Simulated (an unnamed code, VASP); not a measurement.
# SnO2 in two plane-wave programs

Wanted: the spread between two codes on one cell, functional and k mesh. The cell is taken from a series of runs on this material, whose earlier steps may have relaxed, scaled, displaced or heated it; both programs get it as it stands.

Method: plane waves, with VASP 6.6.1 beside it; PBE, in the unnamed code.

**1. The structure**

The cell holds 3 atoms: 1 Sn and 2 O. Cell: a = 3.194 Å, b = 3.125 Å, c = 28.700 Å, α = 90.0°, β = 90.0°, γ = 120.7°. Vacuum lies along c.

**2. The unnamed code: zone-centre phonons, PBE, pair 1**

The unnamed code runs on its PAW soft_1 files.

Second derivatives magnify differences that forces hide, and they need a tight electronic threshold.

input.yaml reads:

```yaml
crystal:
  lattice:
    - [3.1944688019, 0.0, 0.0]
    - [-1.5972344009, 2.6859137224, 0.0]
    - [0.0, 0.0, 28.7]
  atoms:
    - { symbol: Sn, position: [0.3323082019, 0.6646164038, 0.3484320557] }
    - { symbol: O, position: [0.6671792324, 0.3343584648, 0.3911755774] }
    - { symbol: O, position: [0.6671792324, 0.3343584648, 0.3056885341] }
  periodic: [true, true, false]
kpoints:
  mp_grid: { grid: [12, 12, 1] }
hamiltonian:
  xc: pbe
  pseudopotentials: { kind: paw, paw: { folder: soft_1 } }
scf:
  occupations: { method: fixed }
output:
  eigenvalues: true
phonons:
  method: dfpt
```

On the command line:

```
dft run input.yaml --threads 4 --pin off --max-ram 16384MiB --backend cpu --events-out ev --progress --plain --runs-dir out
```

Numbers of over 12 decimals in the logs are rounded to 6 here.

The log of the run:

```text
Warning: crystal.symmetry: narrowed to the stabiliser of the run's FFT grids — unitary ops 4 → 2. A phonons.method: dfpt run fills in the rows of the dynamical matrix that it does not solve by its symmetry operations, which is exact only for operations that map its FFT grids onto themselves: filled in by any other, the frequencies could depend on the order in which like atoms are typed, or, by more than the grids' own error, on where the crystal sits among the grids' points. Excluded: 2 operations. The run can therefore solve more perturbations, solve them on more k-points, or both, and cost more. [rest of the remark cut]
Engine: dft, aarch64-unknown-linux-gnu
Pseudopotentials: kind: paw
Pseudopotential: Sn, paw, valence charge 14, recommended cutoff 420 eV (normal), soft_1/Sn.paw
Pseudopotential: O, paw, valence charge 6, recommended cutoff 420 eV (normal), soft_1/O.paw
Functional definition: PBE
  parameter kappa = 0.804
  parameter beta = 0.066725
  exchange = pbe_x(kappa = kappa, mu = beta*pi^2/3)
  correlation = pbe_c(beta = beta)
Crystal: 3 atoms, lattice volume = 246.248 Å³
Basis set: ecut = 420 eV, 4791 PW (Γ), exchange–correlation on 48×48×384 points (8 copies of the dense FFT grid, shifted against one another)
Bands: 17, of which v1, the nominal top of the filled ones, is band 13 counted from 1 (12 counted from 0)
Symmetry: 4 space group operations
k-points: 43 of 144 (irreducible under 2 space group operations, time reversal used)
Non-local potential: Sn, projectors of the file, l = 0: 2, l = 1: 2, l = 2: 2, l = 3: 1
Non-local potential: O, projectors of the file, l = 0: 2, l = 1: 2, l = 2: 1
PAW form: soft (Blöchl's): semilocal exchange-correlation on the pseudo side does not see the compensation charge
PAW one-centre angular grid: Sn, 590 points (default); XC on 64 Gauss nodes
PAW one-centre angular grid: O, 110 points (default); XC on 64 Gauss nodes
Initial density: superposition of atomic densities (neutral atoms: chi_scale 0, normalization atom)
Initial wavefunctions: pseudopotential atomic-orbital guess
Functional: x = pbe(κ = 0.804, μ = 0.219515), c = pbe(β = 0.066725)
SCF iter   1: F=—  HF=-7160.096617 eV  |F-HF|=—  |Δ(HF+E_count)|=         —  Δρ=6.14e-2  dr2=1.14e1  ethr=3.10e-3  ⟨swp⟩=7.3  Hψ=4371  notcnv=0  defer=86
preconditioner: auto → none  [insulator: Δε(μ)=2.241 eV  Ē_g=18.403 eV  n_scr=16 (ndim 8)  ℏωp=12.1 eV  f_vac=0.800  ε∞_Penn≈1.4]
SCF iter   2: F=—  HF=-7158.622496 eV  |F-HF|=—  |Δ(HF+E_count)|=    1.47e0  Δρ=5.40e-2  dr2=5.85e0  ethr=3.10e-3  ⟨swp⟩=5.5  Hψ=2904  notcnv=0  defer=83
SCF iter   3: F=—  HF=-7157.137141 eV  |F-HF|=—  |Δ(HF+E_count)|=    1.49e0  Δρ=9.98e-3  dr2=1.19e-1  ethr=3.10e-3  ⟨swp⟩=5.1  Hψ=2574  notcnv=0  defer=83
SCF iter   4: F=—  HF=-7157.123260 eV  |F-HF|=—  |Δ(HF+E_count)|=   1.39e-2  Δρ=1.77e-3  dr2=1.13e-2  ethr=4.56e-4  ⟨swp⟩=3.8  Hψ=1921  notcnv=0  defer=84
SCF iter   5: F=—  HF=-7157.119118 eV  |F-HF|=—  |Δ(HF+E_count)|=   4.14e-3  Δρ=6.40e-4  dr2=7.59e-4  ethr=4.36e-5  ⟨swp⟩=3.4  Hψ=1546  notcnv=0  defer=86
SCF iter   6: F=—  HF=-7157.118888 eV  |F-HF|=—  |Δ(HF+E_count)|=   2.30e-4  Δρ=1.97e-4  dr2=6.46e-5  ethr=2.92e-6  ⟨swp⟩=3.5  Hψ=1777  notcnv=0  defer=86
SCF iter   7: F=—  HF=-7157.118880 eV  |F-HF|=—  |Δ(HF+E_count)|=   8.39e-6  Δρ=4.58e-5  dr2=2.80e-6  ethr=2.48e-7  ⟨swp⟩=3.3  Hψ=1621  notcnv=0  defer=86
SCF iter   8: F=—  HF=-7157.118880 eV  |F-HF|=—  |Δ(HF+E_count)|=   5.38e-7  Δρ=6.96e-6  dr2=7.06e-8  ethr=1.08e-8  ⟨swp⟩=3.1  Hψ=1719  notcnv=0  defer=86
SCF iter   9: F=—  HF=-7157.118880 eV  |F-HF|=—  |Δ(HF+E_count)|=  3.23e-10  Δρ=6.67e-7  dr2=6.52e-10  ethr=2.72e-10  ⟨swp⟩=3.9  Hψ=1715  notcnv=0  defer=85
SCF iter  10: F=-7157.118880 eV  HF=-7157.118880 eV  |F-HF|=7.28e-12  |Δ(HF+E_count)|=  4.27e-10  Δρ=7.59e-8  dr2=5.54e-12  ethr=1.00e-12  ⟨swp⟩=23.7  Hψ=8938  notcnv=0
SCF 1 converged in 10 iterations: F = -7157.118880 eV  dr2 = 5.54e-12
  greatest PAW one-centre occupation: 0.994 electrons in one spin orbital (limit 2), on the Sn atom at site 0 (counted from 0), in its partial waves of l = 2
DFPT response loops at Γ: preconditioner auto → none (the input reference at scf.mixing.eps_inf says where Resta's filter doesn't serve); β = 0.50; Broyden in place of MSR1
SCF converged after 10 iterations
Free energy (F): -7157.118880 eV
Harris-Foulkes:  -7157.118880 eV  (|F-HF|=7.28e-12)
Internal energy: -7157.118880 eV  (E = F + TS)
E sigma→0 (E₀):  -7157.118880 eV
Fermi energy:    -8.345722 eV
--- Per-component energies (eV) ---
  E_band       = -524.099593
  E_kinetic    = 501.881367
  E_local      = -44822.652038  (includes V_loc(G=0)·N_el)
  E_nonlocal   = 249.171419
  E_hartree    = 22110.251560
  E_xc         = -267.005981
  E_vxc        = -260.514506  (∫ρ·V_xc dr)
  E_paw        = -4696.445659  (= ΣΔE_a)
  E_vpaw       = -412.490554  (= ΣTr[D̂ρ^β])
  E_aug_tail   = 0.001696  (compensation charges beyond the density's cutoff)
  E_ewald      = 19767.678755
  E_smearing   = -0.000000  (= −TS)
  E_closure    = -0.000000  (closes the sum)
  Σ components = -7157.118880   (vs F -7157.118880, Δ=0.00e0)
--- Band table (eV; the first three rows and the last of 43) ---
  k-point 0: bands = [... 9 lower, -9.7624, -9.2785, -9.1839, -8.9585, -7.8919, -2.9615, -0.3523, -0.1123]
  k-point 1: bands = [... 9 lower, -9.9852, -9.4380, -9.2929, -8.9219, -7.4834, -2.6314, -0.2285, 0.0297]
  k-point 2: bands = [... 9 lower, -10.2454, -10.0400, -9.3314, -8.8208, -6.7428, -1.8226, -0.2813, 0.2046]
  k-point 42: bands = [... 9 lower, -11.5268, -11.4046, -9.9263, -8.4173, -4.5849, -3.0112, 0.9115, 1.0939]
--- Phonons (Γ-DFPT): 9 representative perturbations + reference, on 43 of 144 k-points (Σ response iterations 42) ---
  ASR residual: 1.824e-4 → 0.000e0 eV/Å²; symmetrization residual: 1.372e-5 eV/Å²
  The last average, over the group as it would stand without the narrowing to the FFT grids, took up to 2.992e-6 eV/Å² of the zone centre's force constants
  ASR residual per site (eV/Å²): 1.82e-4 5.23e-5 5.31e-5
  Γ frequencies (cm⁻¹): -155.14 -107.43 0.00 0.00 0.00 297.63 312.55 491.86 615.74
  non-analytic LO–TO correction: not included (Born effective charges unavailable; polar crystals: no LO–TO splitting at Γ)
```

Elapsed: 49 s, on 4 threads of Arm Neoverse V1, shared host; peak memory 0.97 GiB.

**3. VASP: zone-centre phonons, PBE, pair 1**

The same cell, functional and mesh now go to VASP, with its own data sets.

Lines of VASP's logs that name or quote its potential files are left out.

INCAR reads:

```
SYSTEM = SnO2
PREC = Accurate
ENCUT = 600
EDIFF = 1E-08
NELM = 120
ISMEAR = 0
SIGMA = 0.01
LREAL = .FALSE.
ALGO = Normal
GGA = PE
NBANDS = 19
LORBIT = 11
LWAVE = .FALSE.
LCHARG = .FALSE.
ISIF = 2
IBRION = 8
LASPH = .TRUE.
GGA_COMPAT = .FALSE.
EFERMI = MIDGAP
NELMDL = -8
KPAR = 2
```

POSCAR reads:

```
SnO2
1.0
    3.1944688019      0.0000000000      0.0000000000
   -1.5972344009      2.6859137224      0.0000000000
    0.0000000000      0.0000000000     28.7000000000
Sn O
1 2
Direct
    0.3323082019      0.6646164038      0.3484320557
    0.6671792324      0.3343584648      0.3911755774
    0.6671792324      0.3343584648      0.3056885341
```

KPOINTS reads:

```
Automatic mesh
0
Gamma
12 12 1
0 0 0
```

Potentials, in the order of the species: Sn_d and O (PBE family, release 64).

On the command line:

```
mpirun -np 2 vasp_std
```

The log of the run:

```text
[banner, memory and clock lines left out]
running    2 mpi-ranks, on    1 nodes
 distrk:  each k-point on    1 cores,    2 groups
 distr:  one band on    1 cores,    1 groups

 POSCAR found type information on POSCAR SnO
 POSCAR found :  2 types and       3 ions
 LDA part: xc-table for (Slater+PW92), standard interpolation
 POSCAR, INCAR and KPOINTS ok, starting setup
 FFT: planning ... GRIDC
 FFT: planning ... GRID_SOFT
 FFT: planning ... GRID
 WAVECAR not read
 entering main loop
       N       E                     dE             d eps       ncg     rms          rms(c)
DAV:   1     0.254769443986E+03    0.25477E+03   -0.12254E+04  1770   0.125E+03
DAV:   2     0.182536267264E+02   -0.23652E+03   -0.22828E+03  2321   0.284E+02
DAV:   3    -0.184726094536E+02   -0.36726E+02   -0.35996E+02  1916   0.134E+02
DAV:   4    -0.196953647458E+02   -0.12228E+01   -0.12216E+01  2345   0.301E+01
DAV:   5    -0.197146133643E+02   -0.19249E-01   -0.19247E-01  2138   0.374E+00
DAV:   6    -0.197153986859E+02   -0.78532E-03   -0.78529E-03  2310   0.754E-01
DAV:   7    -0.197154365972E+02   -0.37911E-04   -0.37911E-04  2365   0.130E-01
DAV:   8    -0.197154368045E+02   -0.20729E-06   -0.20732E-06  2306   0.102E-02    0.102E+01
DAV:   9    -0.167686493052E+02    0.29468E+01   -0.15603E+01  2647   0.669E+01    0.435E+00
DAV:  10    -0.167406272713E+02    0.28022E-01   -0.10814E+00  1788   0.797E+00    0.219E+00
DAV:  11    -0.167077670060E+02    0.32860E-01   -0.15147E-01  2252   0.307E+00    0.709E-01
DAV:  12    -0.167025484930E+02    0.52185E-02   -0.18091E-02  2628   0.173E+00    0.155E-01
DAV:  13    -0.167035148851E+02   -0.96639E-03   -0.26446E-03  2056   0.501E-01    0.512E-02
DAV:  14    -0.167036990374E+02   -0.18415E-03   -0.58475E-04  2696   0.286E-01    0.277E-02
[...]
DAV:  21    -0.167041013972E+02   -0.82710E-06   -0.45693E-08  1804   0.112E-03    0.314E-04
DAV:  22    -0.167041017898E+02   -0.39260E-06   -0.25337E-08  1675   0.861E-04    0.102E-04
DAV:  23    -0.167041021468E+02   -0.35708E-06   -0.60726E-09  1710   0.410E-04    0.169E-04
DAV:  24    -0.167041023771E+02   -0.23022E-06   -0.35372E-09  1634   0.362E-04    0.393E-05
DAV:  25    -0.167041025488E+02   -0.17173E-06   -0.11224E-09  1680   0.294E-04    0.644E-05
DAV:  26    -0.167041025818E+02   -0.32979E-07   -0.20270E-10  1742   0.203E-04    0.120E-05
DAV:  27    -0.167041026105E+02   -0.28690E-07    0.34410E-12  1598   0.884E-05    0.535E-06
DAV:  28    -0.167041026183E+02   -0.78612E-08    0.96280E-11  1581   0.704E-05
   1 F= -.16704103E+02 E0= -.16704103E+02  d E =0.000000E+00
 Linear response reoptimize wavefunctions to high precision
DAV:   1    -0.167041026218E+02   -0.34338E-08    0.11313E-10  1572   0.416E-05
DAV:   2    -0.167041026218E+02   -0.23647E-10    0.12449E-10  1415   0.178E-05
 Linear response DOF=           6
 Linear response progress:
  Degree of freedom:   1/  6
       N       E                     dE             d eps       ncg     rms          rms(c)
RMM:   1    -0.199872899743E+00   -0.19987E+00    0.16345E+00  3545   0.171E+01
RMM:   2    -0.205580821891E+00   -0.57079E-02   -0.17310E-02  5096   0.107E+00    0.966E-02
RMM:   3    -0.205237903896E+00    0.34292E-03   -0.14315E-03  5135   0.266E-01    0.531E-02
RMM:   4    -0.204773652631E+00    0.46425E-03   -0.14583E-04  5365   0.928E-02    0.268E-02
RMM:   5    -0.204544747188E+00    0.22891E-03   -0.32059E-05  5406   0.417E-02    0.636E-03
RMM:   6    -0.204540858288E+00    0.38889E-05   -0.44773E-06  5872   0.149E-02    0.272E-03
RMM:   7    -0.204551920470E+00   -0.11062E-04   -0.16011E-06  5751   0.556E-03    0.351E-04
RMM:   8    -0.204552207631E+00   -0.28716E-06   -0.20332E-07  5856   0.214E-03    0.313E-04
RMM:   9    -0.204554433177E+00   -0.22255E-05   -0.39831E-07  5841   0.925E-04    0.228E-05
RMM:  10    -0.204554481306E+00   -0.48129E-07   -0.21681E-07  6126   0.393E-04    0.277E-05
RMM:  11    -0.204554572110E+00   -0.90804E-07   -0.12554E-07  6119   0.188E-04    0.161E-05
RMM:  12    -0.204554632797E+00   -0.60687E-07   -0.48355E-08  6051   0.102E-04    0.387E-06
RMM:  13    -0.204554650817E+00   -0.18020E-07   -0.22548E-08  5949   0.629E-05    0.124E-06
RMM:  14    -0.204554658489E+00   -0.76717E-08   -0.38915E-09  5171   0.440E-05    0.856E-07
 first order change of Fermi-energy  -0.10120E-04
 force on displaced ion       1 direction 1 :  -8.478  -0.003   0.000
 Linear response progress:
  Degree of freedom:   2/  6
       N       E                     dE             d eps       ncg     rms          rms(c)
RMM:   1    -0.199193604940E+00   -0.19919E+00    0.16673E+00  2061   0.171E+01
RMM:   2    -0.204984291201E+00   -0.57907E-02   -0.17505E-02  2974   0.107E+00    0.968E-02
RMM:   3    -0.204634709895E+00    0.34958E-03   -0.14176E-03  3010   0.262E-01    0.533E-02
RMM:   4    -0.204180078459E+00    0.45463E-03   -0.14716E-04  3139   0.910E-02    0.270E-02
RMM:   5    -0.203956289474E+00    0.22379E-03   -0.31423E-05  3172   0.408E-02    0.715E-03
RMM:   6    -0.203945693462E+00    0.10596E-04   -0.37354E-06  3409   0.152E-02    0.331E-03
RMM:   7    -0.203955130234E+00   -0.94368E-05   -0.50594E-07  3358   0.582E-03    0.341E-04
RMM:   8    -0.203956739777E+00   -0.16095E-05   -0.97669E-08  3443   0.224E-03    0.213E-04
RMM:   9    -0.203958352159E+00   -0.16124E-05    0.32853E-08  3404   0.962E-04    0.373E-05
[...]
RMM:   8    -0.247008735990E+00   -0.14299E-04   -0.72137E-07  3219   0.787E-03    0.184E-03
RMM:   9    -0.247004793856E+00    0.39421E-05   -0.33310E-06  3221   0.578E-03    0.910E-04
RMM:  10    -0.247009666451E+00   -0.48726E-05   -0.36216E-07  3155   0.253E-03    0.295E-04
RMM:  11    -0.247010238782E+00   -0.57233E-06    0.65679E-07  3256   0.122E-03    0.242E-04
RMM:  12    -0.247009292139E+00    0.94664E-06    0.24604E-07  3303   0.922E-04    0.105E-04
RMM:  13    -0.247009248823E+00    0.43315E-07    0.65192E-07  3415   0.406E-04    0.612E-05
RMM:  14    -0.247009751322E+00   -0.50250E-06    0.11370E-07  3302   0.318E-04    0.425E-05
RMM:  15    -0.247009500224E+00    0.25110E-06   -0.33245E-07  3307   0.169E-04    0.347E-05
RMM:  16    -0.247009643993E+00   -0.14377E-06   -0.24295E-07  3334   0.999E-05    0.210E-05
RMM:  17    -0.247009675750E+00   -0.31756E-07   -0.31727E-08  3187   0.967E-05    0.753E-06
RMM:  18    -0.247009653395E+00    0.22355E-07   -0.18361E-08  3402   0.343E-05    0.306E-06
RMM:  19    -0.247009658877E+00   -0.54816E-08   -0.24637E-08  3153   0.297E-05    0.925E-07
 first order change of Fermi-energy  -0.14870E-02
 force on displaced ion       1 direction 3 :   0.000   0.011 -22.283
 Linear response progress:
  Degree of freedom:   4/  6
       N       E                     dE             d eps       ncg     rms          rms(c)
RMM:   1    -0.365521830130E+00   -0.36552E+00    0.24375E-01  5949   0.378E+00
RMM:   2    -0.354918946500E+00    0.10603E-01   -0.89984E-03  4720   0.100E+00    0.174E-01
RMM:   3    -0.356492062238E+00   -0.15731E-02   -0.12041E-03  4994   0.279E-01    0.949E-02
RMM:   4    -0.358002627770E+00   -0.15106E-02   -0.39905E-04  4757   0.156E-01    0.156E-02
RMM:   5    -0.357942782135E+00    0.59846E-04   -0.36435E-05  5311   0.452E-02    0.440E-03
RMM:   6    -0.357877675640E+00    0.65106E-04   -0.64405E-06  5519   0.176E-02    0.181E-03
RMM:   7    -0.357882796011E+00   -0.51204E-05   -0.18441E-06  5660   0.679E-03    0.947E-04
RMM:   8    -0.357882889230E+00   -0.93220E-07   -0.92720E-07  5597   0.291E-03    0.369E-04
RMM:   9    -0.357882669024E+00    0.22021E-06   -0.13367E-06  5705   0.119E-03    0.120E-04
RMM:  10    -0.357882935812E+00   -0.26679E-06   -0.36816E-07  5792   0.514E-04    0.529E-05
RMM:  11    -0.357882900638E+00    0.35174E-07    0.55342E-08  5763   0.215E-04    0.144E-05
RMM:  12    -0.357883138500E+00   -0.23786E-06   -0.68913E-08  5845   0.106E-04    0.578E-06
RMM:  13    -0.357883120204E+00    0.18296E-07   -0.10491E-07  6113   0.599E-05    0.130E-06
RMM:  14    -0.357883145964E+00   -0.25760E-07    0.11295E-08  5503   0.361E-05    0.812E-07
RMM:  15    -0.357883136274E+00    0.96898E-08   -0.13038E-08  4725   0.282E-05    0.248E-07
 first order change of Fermi-energy   0.17592E-03
 force on displaced ion       2 direction 1 :  -1.514  -0.004   0.001
 Linear response progress:
  Degree of freedom:   5/  6
       N       E                     dE             d eps       ncg     rms          rms(c)
RMM:   1    -0.364170713980E+00   -0.36417E+00    0.25211E-01  3466   0.379E+00
RMM:   2    -0.354600096991E+00    0.95706E-02   -0.88606E-03  2734   0.101E+00    0.169E-01
RMM:   3    -0.356227942029E+00   -0.16278E-02   -0.12033E-03  2910   0.278E-01    0.928E-02
RMM:   4    -0.357741850368E+00   -0.15139E-02   -0.39373E-04  2972   0.155E-01    0.232E-02
RMM:   5    -0.357744968154E+00   -0.31178E-05   -0.39146E-05  3184   0.457E-02    0.116E-02
RMM:   6    -0.357639702755E+00    0.10527E-03   -0.85619E-06  3159   0.222E-02    0.190E-03
RMM:   7    -0.357640522168E+00   -0.81941E-06   -0.13713E-06  3301   0.692E-03    0.122E-03
RMM:   8    -0.357647821350E+00   -0.72992E-05   -0.36173E-07  3141   0.355E-03    0.201E-04
RMM:   9    -0.357647380337E+00    0.44101E-06   -0.49686E-08  3191   0.126E-03    0.948E-05
RMM:  10    -0.357647817897E+00   -0.43756E-06   -0.24554E-08  3365   0.536E-04    0.435E-05
RMM:  11    -0.357647752564E+00    0.65333E-07    0.26237E-08  3387   0.227E-04    0.171E-05
RMM:  12    -0.357647898200E+00   -0.14564E-06    0.12866E-08  3304   0.107E-04    0.108E-05
RMM:  13    -0.357647869852E+00    0.28348E-07    0.32121E-09  3351   0.518E-05    0.190E-06
RMM:  14    -0.357647866503E+00    0.33493E-08   -0.37296E-11  3493   0.293E-05    0.166E-06
 first order change of Fermi-energy   0.44759E-01
 force on displaced ion       2 direction 2 :  -0.000  -2.088  -0.329
 Linear response progress:
  Degree of freedom:   6/  6
       N       E                     dE             d eps       ncg     rms          rms(c)
RMM:   1    -0.410145023112E+00   -0.41015E+00    0.22654E-01  3293   0.398E+00
RMM:   2    -0.399349301099E+00    0.10796E-01   -0.13035E-02  2893   0.818E-01    0.206E-01
RMM:   3    -0.399756275555E+00   -0.40697E-03   -0.23020E-03  2999   0.326E-01    0.858E-02
RMM:   4    -0.400129775258E+00   -0.37350E-03   -0.25287E-04  2994   0.126E-01    0.734E-02
RMM:   5    -0.400418641201E+00   -0.28887E-03   -0.21755E-04  3143   0.100E-01    0.253E-02
RMM:   6    -0.400615705149E+00   -0.19706E-03   -0.37321E-05  3247   0.392E-02    0.813E-03
RMM:   7    -0.400518404691E+00    0.97300E-04   -0.38070E-06  3005   0.158E-02    0.154E-03
RMM:   8    -0.400522443327E+00   -0.40386E-05   -0.55795E-07  3025   0.511E-03    0.111E-03
RMM:   9    -0.400506808029E+00    0.15635E-04   -0.90996E-07  3048   0.426E-03    0.503E-04
RMM:  10    -0.400498094876E+00    0.87132E-05   -0.35501E-07  3209   0.237E-03    0.270E-04
RMM:  11    -0.400491104094E+00    0.69908E-05   -0.11102E-07  3265   0.131E-03    0.167E-04
RMM:  12    -0.400489530186E+00    0.15739E-05    0.58298E-07  3137   0.731E-04    0.680E-05
RMM:  13    -0.400488530445E+00    0.99974E-06    0.42945E-07  3375   0.472E-04    0.468E-05
RMM:  14    -0.400487855388E+00    0.67506E-06   -0.52063E-07  3152   0.313E-04    0.238E-05
RMM:  15    -0.400487412090E+00    0.44330E-06    0.20273E-07  3280   0.160E-04    0.142E-05
RMM:  16    -0.400487204979E+00    0.20711E-06    0.20033E-07  3208   0.140E-04    0.802E-06
RMM:  17    -0.400487133855E+00    0.71124E-07   -0.76640E-08  3323   0.858E-05    0.508E-06
RMM:  18    -0.400487081257E+00    0.52598E-07   -0.19452E-08  3215   0.750E-05    0.242E-06
RMM:  19    -0.400487056795E+00    0.24463E-07    0.67806E-08  3363   0.502E-05    0.778E-07
RMM:  20    -0.400487050607E+00    0.61876E-08   -0.14325E-08  3345   0.337E-05    0.500E-07
 first order change of Fermi-energy  -0.86129E+00
 force on displaced ion       2 direction 3 :  -0.000  -0.346 -16.745
 Linear response finished
```

[end of part 1 of 3]

[Lines on the potential files, build, host, timing and source positions are cut from VASP's logs without a mark.]

[Logs are printed without paths, hosts, clocks, repeated set-up lines and the standing remarks that a program may print on its own settings, such as how far it seeks lower states.]

[Hosts, paths, dates, database ids (printed as entryN), source tags and the programs' standing remarks are cut or masked in the printed files.]

[VASP runs that did not converge can be left out without a line of their own.]
